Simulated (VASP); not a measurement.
Output of a VASP run:

### OSZICAR
```
...
   6 F= -.82771039E+01 E0= -.82771480E+01  d E =-.209915E-01
       N       E                     dE             d eps       ncg     rms          rms(c)
DAV:   1    -0.158243621564E+02    0.18435E-01   -0.16226E-01  2189   0.288E+00    0.346E-01
DAV:   2    -0.158232468691E+02    0.11153E-02   -0.10648E-02  2245   0.975E-01    0.191E-01
DAV:   3    -0.158230429365E+02    0.20393E-03   -0.53595E-04  2539   0.227E-01    0.708E-02
DAV:   4    -0.158229621833E+02    0.80753E-04   -0.30028E-04  2280   0.105E-01    0.497E-02
DAV:   5    -0.158229606431E+02    0.15402E-05   -0.19707E-05  2609   0.373E-02    0.531E-02
DAV:   6    -0.158229607303E+02   -0.87181E-07   -0.91773E-07  1203   0.850E-03
   7 F= -.82787195E+01 E0= -.82787455E+01  d E =-.226071E-01
       N       E                     dE             d eps       ncg     rms          rms(c)
DAV:   1    -0.158737657191E+02   -0.50805E-01   -0.12717E-01  2357   0.310E+00    0.522E-01
DAV:   2    -0.158693863569E+02    0.43794E-02   -0.23313E-02  2231   0.154E+00    0.255E-01
DAV:   3    -0.158687371678E+02    0.64919E-03   -0.18024E-03  2266   0.429E-01    0.132E-01
DAV:   4    -0.158685817028E+02    0.15546E-03   -0.38891E-04  2350   0.114E-01    0.528E-02
DAV:   5    -0.158685505828E+02    0.31120E-04   -0.87287E-05  2385   0.718E-02    0.499E-02
DAV:   6    -0.158685515279E+02   -0.94517E-06   -0.14437E-05  2246   0.295E-02    0.222E-02
DAV:   7    -0.158685505828E+02    0.94515E-06   -0.35146E-06  1738   0.181E-02
   8 F= -.82784267E+01 E0= -.82784772E+01  d E =0.292815E-03
       N       E                     dE             d eps       ncg     rms          rms(c)
DAV:   1    -0.158441892679E+02    0.24362E-01   -0.42940E-02  2343   0.180E+00    0.307E-01
DAV:   2    -0.158427077034E+02    0.14816E-02   -0.80237E-03  2231   0.897E-01    0.148E-01
DAV:   3    -0.158424829915E+02    0.22471E-03   -0.62588E-04  2273   0.254E-01    0.743E-02
DAV:   4    -0.158424304145E+02    0.52577E-04   -0.13598E-04  2350   0.672E-02    0.294E-02
DAV:   5    -0.158424200549E+02    0.10360E-04   -0.29097E-05  2357   0.421E-02    0.288E-02
DAV:   6    -0.158424203631E+02   -0.30821E-06   -0.48766E-06  2196   0.168E-02
   9 F= -.82790173E+01 E0= -.82790528E+01  d E =-.297817E-03
       N       E                     dE             d eps       ncg     rms          rms(c)
DAV:   1    -0.158404488303E+02    0.19712E-02   -0.36815E-02  2231   0.139E+00    0.129E-01
DAV:   2    -0.158399899473E+02    0.45888E-03   -0.15234E-03  2427   0.345E-01    0.827E-02
DAV:   3    -0.158399081326E+02    0.81815E-04   -0.21079E-04  2462   0.127E-01    0.344E-02
DAV:   4    -0.158398808651E+02    0.27267E-04   -0.65612E-05  2511   0.596E-02    0.166E-02
DAV:   5    -0.158398803678E+02    0.49733E-06   -0.56095E-06  2203   0.183E-02
  10 F= -.82793796E+01 E0= -.82794045E+01  d E =-.362259E-03
       N       E                     dE             d eps       ncg     rms          rms(c)
DAV:   1    -0.158381401378E+02    0.17407E-02   -0.18605E-02  2238   0.989E-01    0.947E-02
DAV:   2    -0.158379054173E+02    0.23472E-03   -0.78361E-04  2413   0.248E-01    0.592E-02
DAV:   3    -0.158378635926E+02    0.41825E-04   -0.10495E-04  2476   0.899E-02    0.249E-02
DAV:   4    -0.158378494798E+02    0.14113E-04   -0.34238E-05  2462   0.429E-02    0.123E-02
DAV:   5    -0.158378492448E+02    0.23503E-06   -0.28788E-06  1874   0.132E-02
  11 F= -.82794444E+01 E0= -.82794755E+01  d E =-.427099E-03
```

File OUTCAR:
```
------------------------ aborting loop because EDIFF is reached ----------------------------------------
  FORCE on cell =-STRESS in cart. coord.  units (eV):
  Direction    XX          YY          ZZ          XY          YZ          ZX
  --------------------------------------------------------------------------------------
  Total        7.5320693      7.5320603      7.5312307      0.0000000     -0.0000000     -0.0000000
  in kB      199.3031466    199.3029076    199.2809562      0.0000000     -0.0000000     -0.0000000
  external PRESSURE =      -0.7043299 kB  Pullay stress =     200.0000000 kB
  volume of cell :       60.55
      direct lattice vectors                 reciprocal lattice vectors
     1.946791589 -3.371939924  0.000000000     0.256832833 -0.148282594 -0.000000000
     1.946791589  3.371939924  0.000000000     0.256832833  0.148282594  0.000000000
     0.000000000 -0.000000000  4.611916663    -0.000000000 -0.000000000  0.216829590
  FREE ENERGIE OF THE ION-ELECTRON SYSTEM (eV)
  ---------------------------------------------------
  free  energy   TOTEN  =       -15.8378492448 eV

  energy  without entropy=      -15.8379424338  energy(sigma->0) =      -15.83788031
  enthalpy is  TOTEN    =        -8.2794444056 eV   P V=        7.5584048392

 reached required accuracy - stopping structural energy minimisation
```
(Selected blocks of OUTCAR.)

### POSCAR
```
PtTe2
1
    1.9727463015    -3.4168958957     0.0000000000
    1.9727463015     3.4168958957     0.0000000000
   -0.0000000000     0.0000000000     4.7846418126
Te Pt
2 1
Direct
  0.3333330000   0.6666670000   0.2775218034
  0.6666670000   0.3333330000   0.7224781966
  0.0000000000   1.0000000000   0.0000000000
```

Question: Reconstruct the remaining input files.

Answer: One answer among several that fit: the input of the run itself, LDA (Ceperley-Alder, Perdew-Zunger), plane waves, VASP's LDA PAW potentials (set 64).

**INCAR**
```
SYSTEM = PtTe2
PREC = Accurate
ENCUT = 500
EDIFF = 1E-6
NELM = 100
ALGO = Normal
LREAL = .FALSE.
LASPH = .TRUE.
ISMEAR = 1
SIGMA = 0.1
LMAXMIX = 6
LWAVE = .FALSE.
LCHARG = .FALSE.
IBRION = 2
ISIF = 3
NSW = 40
EDIFFG = -0.02
PSTRESS = 200
```

**KPOINTS**
```
Automatic mesh
0
G
 9 9 7
```

POTCAR, in this order: Te Pt (LDA.64 set). Program: vasp_std.

Energy and stress use the plane-wave basis of the starting cell.

The compound is PtTe2 in the 1T layered structure. This run relaxes it under an external pressure of 20 GPa. Symmetry was kept, so distortions that lower it aren't found.
